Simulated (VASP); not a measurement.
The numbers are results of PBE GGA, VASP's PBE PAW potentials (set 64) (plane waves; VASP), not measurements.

The input files of a VASP run:

**POSCAR**
```
WS2
1
    3.1849479186     0.0000000000    -0.0000000000
   -1.5924739593     2.7582459572    -0.0000000000
    0.0000000000    -0.0000000000    19.0797305800
W S
1 2
Direct
  0.6666670000   0.3333330000   0.5000000000
  0.3333330000   0.6666670000   0.4176906481
  0.3333330000   0.6666670000   0.5823093519
```

KPOINTS:
```
Automatic mesh
0
Gamma
7 7 1
0 0 0
```

INCAR:
```
SYSTEM=WS2
PREC=Accurate; ENCUT=400; LREAL=.FALSE.
LASPH=.TRUE.
EDIFF=1E-6; NELM=100; ALGO=Normal
LMAXMIX=6
ISMEAR=0; SIGMA=0.05
GGA=PE
IBRION=2; NSW=60; ISIF=4
EDIFFG=-0.02
LWAVE=.FALSE.; LCHARG=.FALSE.
```

POTCAR, in this order: W_sv S (PBE.64 set). Program: vasp_std.

The cell holds a wide vacuum, so values per volume refer to the whole cell.

Q: What does the run give for the energy per atom (σ→0)?

A: 
The energy per atom (σ→0) is -761.4 kJ/mol of atoms.

### OSZICAR
```
...
   1 F= -.23674309E+02 E0= -.23674309E+02  d E =-.236743E+02
       N       E                     dE             d eps       ncg     rms          rms(c)
DAV:   1    -0.236743778125E+02   -0.69806E-04   -0.74407E-03   272   0.497E-01    0.819E-02
DAV:   2    -0.236743852136E+02   -0.74011E-05   -0.40372E-04   290   0.127E-01    0.391E-02
DAV:   3    -0.236743827705E+02    0.24431E-05   -0.12918E-05   340   0.296E-02    0.215E-02
DAV:   4    -0.236743802012E+02    0.25693E-05   -0.90444E-06   333   0.172E-02    0.494E-03
DAV:   5    -0.236743802158E+02   -0.14624E-07   -0.68934E-07   145   0.547E-03
   2 F= -.23674380E+02 E0= -.23674380E+02  d E =-.715094E-04
```

The cell is a sheet with vacuum, built from a generated structure.
